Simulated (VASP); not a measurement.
Elastic constants (GPa) of a crystal from PBEsol GGA, VASP's PBE PAW potentials (set 64) run with VASP:

```json
[
 {"": "xx", "xx": "649.6", "yy": "45.4", "zz": "45.4", "yz": "0.0", "xz": "0.0", "xy": "0.0"},
 {"": "yy", "xx": "45.4", "yy": "649.6", "zz": "45.4", "yz": "0.0", "xz": "0.0", "xy": "0.0"},
 {"": "zz", "xx": "45.4", "yy": "45.4", "zz": "649.6", "yz": "0.0", "xz": "0.0", "xy": "0.0"},
 {"": "yz", "xx": "0.0", "yy": "0.0", "zz": "0.0", "yz": "69.6", "xz": "0.0", "xy": "0.0"},
 {"": "xz", "xx": "0.0", "yy": "0.0", "zz": "0.0", "yz": "0.0", "xz": "69.6", "xy": "0.0"},
 {"": "xy", "xx": "0.0", "yy": "0.0", "zz": "0.0", "yz": "0.0", "xz": "0.0", "xy": "69.6"}
]
```

Question: Work out the Voigt, Reuss and Hill moduli, Young's modulus and Poisson's ratio.

Answer: All eigenvalues are positive (smallest 69.6 GPa), so the crystal is stable. K_V = (C11+C22+C33+2(C12+C13+C23))/9 = (1948.8 + 2×136.2)/9 = 246.8 GPa; G_V = (1948.8 − 136.2 + 3×208.8)/15 = 162.6 GPa. From the compliances, K_R = 246.8 GPa and G_R = 100.6 GPa. Hill: K = 246.8 GPa, G = 131.6 GPa, E = 9KG/(3K+G) = 335.2 GPa, ν = (3K−2G)/(2(3K+G)) = 0.274. K/G = 1.88, above Pugh's 1.75; universal anisotropy A^U = 3.09.

Question: With a density of 6.97 g/cm³, what are the mean sound speeds?

Answer: v_l = √((K+4G/3)/ρ) = 7.78 km/s and v_t = √(G/ρ) = 4.34 km/s. The crystal is WO₃ (space group Pm-3m), cubic.

The structure comes from a computed database's WO3 entry (Pm-3m); how it stands against other phases isn't given here. It was relaxed first.
